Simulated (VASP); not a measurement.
Computed with rev-vdW-DF2, VASP's PBE PAW potentials (set 64) (plane waves; VASP).

VASP input:

### KPOINTS
```
Regular mesh
0
G
  11 11 6
0 0 0
```

### INCAR
```
! general
SYSTEM   = TiSe2
PREC     = Accurate
ENCUT    = 520
LREAL    = F
LASPH    = T

! electronic loop
EDIFF    = 1E-7
NELM     = 100
ALGO     = Normal
LMAXMIX  = 4

! smearing
ISMEAR   = -5

! functional
GGA      = MK
LUSE_VDW = T
AGGAC    = 0.0
PARAM1   = 0.1234568
PARAM2   = 0.7114
ZAB_VDW  = -1.8867

! ions
ISIF     = 2

! output
LWAVE    = F
LCHARG   = T
LORBIT   = 11
NEDOS    = 601

! other
LEFG     = T
```

POSCAR:
```
TiSe2
1
    1.7610698367    -3.0502625022     0.0000000000
    1.7610698367     3.0502625022     0.0000000000
    0.0000000000     0.0000000000     5.9908883662
Ti Se
1 2
Direct
  0.0000000000   0.0000000000   0.0000000000
  0.3333330000   0.6666670000   0.2580639667
  0.6666670000   0.3333330000   0.7419360333
```

POTCAR, in this order: Ti_sv Se (PBE.64 set). Program: vasp_std.

What VASP printed:

File OSZICAR:
```
       N       E                     dE             d eps       ncg     rms          rms(c)
DAV:   1     0.205452900708E+03    0.20545E+03   -0.11801E+04  2688   0.147E+03
DAV:   2     0.453819759573E+01   -0.20091E+03   -0.19967E+03  2936   0.370E+02
DAV:   3    -0.154562149461E+02   -0.19994E+02   -0.19911E+02  4296   0.103E+02
DAV:   4    -0.160041835581E+02   -0.54797E+00   -0.54771E+00  3264   0.177E+01
DAV:   5    -0.160306151085E+02   -0.26432E-01   -0.26430E-01  4328   0.323E+00    0.125E+01
DAV:   6    -0.148484763440E+02    0.11821E+01   -0.49879E+01  3720   0.493E+01    0.121E+01
DAV:   7    -0.133169570990E+02    0.15315E+01   -0.34428E+01  3800   0.374E+01    0.507E+00
DAV:   8    -0.130367893811E+02    0.28017E+00   -0.42845E+00  3384   0.150E+01    0.201E+00
DAV:   9    -0.129903577244E+02    0.46432E-01   -0.36691E-01  3352   0.449E+00    0.495E-01
DAV:  10    -0.129898239684E+02    0.53376E-03   -0.28059E-02  3440   0.132E+00    0.248E-01
DAV:  11    -0.129913978753E+02   -0.15739E-02   -0.21737E-02  3928   0.922E-01    0.216E-01
DAV:  12    -0.129899964983E+02    0.14014E-02   -0.52428E-03  3872   0.460E-01    0.363E-02
DAV:  13    -0.129900397094E+02   -0.43211E-04   -0.58973E-05  2816   0.733E-02    0.279E-02
DAV:  14    -0.129899475693E+02    0.92140E-04   -0.89255E-05  4168   0.609E-02    0.416E-03
DAV:  15    -0.129899471263E+02    0.44294E-06   -0.11999E-06  2784   0.984E-03    0.216E-03
DAV:  16    -0.129899411334E+02    0.59930E-05   -0.62447E-07  2952   0.461E-03    0.897E-04
DAV:  17    -0.129899418241E+02   -0.69067E-06   -0.25173E-08  1512   0.125E-03    0.336E-04
DAV:  18    -0.129899418448E+02   -0.20707E-07   -0.48241E-09  1560   0.673E-04
   1 F= -.12989942E+02 E0= -.12989942E+02  d E =0.000000E+00
```

### OUTCAR
```
------------------------ aborting loop because EDIFF is reached ----------------------------------------
  FORCE on cell =-STRESS in cart. coord.  units (eV):
  Direction    XX          YY          ZZ          XY          YZ          ZX
  --------------------------------------------------------------------------------------
  Total        0.0341542      0.0341542      0.0515137     -0.0000000     -0.0000000     -0.0000000
  in kB        0.8501978      0.8501978      1.2823262     -0.0000000     -0.0000000     -0.0000000
  external PRESSURE =       0.9942406 kB  Pullay stress =       0.0000000 kB
  volume of cell :       64.36
      direct lattice vectors                 reciprocal lattice vectors
     1.761069837 -3.050262502  0.000000000     0.283918326 -0.163920318  0.000000000
     1.761069837  3.050262502  0.000000000     0.283918326  0.163920318  0.000000000
     0.000000000  0.000000000  5.990888366     0.000000000  0.000000000  0.166920153
  FREE ENERGIE OF THE ION-ELECTRON SYSTEM (eV)
  ---------------------------------------------------
  free  energy   TOTEN  =       -12.9899418448 eV

  energy  without entropy=      -12.9899418448  energy(sigma->0) =      -12.98994184

 total charge

# of ion       s       p       d       tot
------------------------------------------
    1        2.179   6.160   1.851  10.190
    2        1.477   2.352   0.036   3.865
    3        1.477   2.352   0.036   3.865
--------------------------------------------------
tot          5.133  10.865   1.922  17.919

 Electric field gradients after diagonalization (V/A^2)
 (convention: |V_zz| > |V_xx| > |V_yy|)
----------------------------------------------------------------------
 ion       V_xx      V_yy      V_zz     asymmetry (V_yy - V_xx)/ V_zz
----------------------------------------------------------------------
   1      12.409    12.406   -24.815       0.000
   2      12.439    12.438   -24.877       0.000
   3      12.439    12.438   -24.877       0.000
```
(Selected blocks of OUTCAR.)

For a metal the tetrahedron method with Blöchl corrections gives inexact stress and forces.

The compound is TiSe2 in the 1T layered structure. It was relaxed first.
